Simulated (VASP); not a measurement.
A run of VASP 6.6.1:

The input INCAR:

```
SYSTEM = SnGeTe3
PREC = Accurate
ENCUT = 520
EDIFF = 1E-6
ISMEAR = 0
SIGMA = 0.1
LREAL = .FALSE.
LASPH = .TRUE.
NELM = 150
ALGO = Normal
ISIF = 2
LWAVE = .FALSE.
LCHARG = .FALSE.
METAGGA = R2SCAN
LMIXTAU = .TRUE.
KPAR = 8
```

KPOINTS

```
regular mesh
0
G
  6 6 6
  0 0 0
```

Contents of POSCAR:

```
SnGeTe3
1.0
    3.7279230000      2.1523170000      6.8098700000
   -3.7279230000      2.1523170000      6.8098700000
    0.0000000000     -4.3046350000      6.8098700000
Sn Ge Te
2 2 6
Direct
    0.7034080000      0.7034080000      0.7034080000
    0.2034080000      0.2034080000      0.2034080000
    0.5173760000      0.5173760000      0.5173760000
    0.0173760000      0.0173760000      0.0173760000
    0.1189850000      0.7861180000      0.4049350000
    0.4049350000      0.1189850000      0.7861180000
    0.7861180000      0.4049350000      0.1189850000
    0.2861180000      0.6189850000      0.9049350000
    0.9049350000      0.2861180000      0.6189850000
    0.6189850000      0.9049350000      0.2861180000
```

Potentials or basis: VASP PAW PBE potentials, release 64 (Sn_d, Ge_d, Te).

Command:

```sh
$ cat potpaw_PBE.64/Sn_d/POTCAR potpaw_PBE.64/Ge_d/POTCAR potpaw_PBE.64/Te/POTCAR > POTCAR
$ mpirun -np 8 vasp_std > vasp.out
```

Hardware: 8 MPI ranks on Intel(R) Xeon(R) Platinum 8559C (Emerald Rapids), with other jobs on the host.

Estimate the wall time of this run.

Run time: 9.9 min on 8 MPI ranks on Intel(R) Xeon(R) Platinum 8559C (Emerald Rapids), with other jobs on the host, peak memory 0.87 GiB a rank. Counts: scf iterations 22, k points 32.
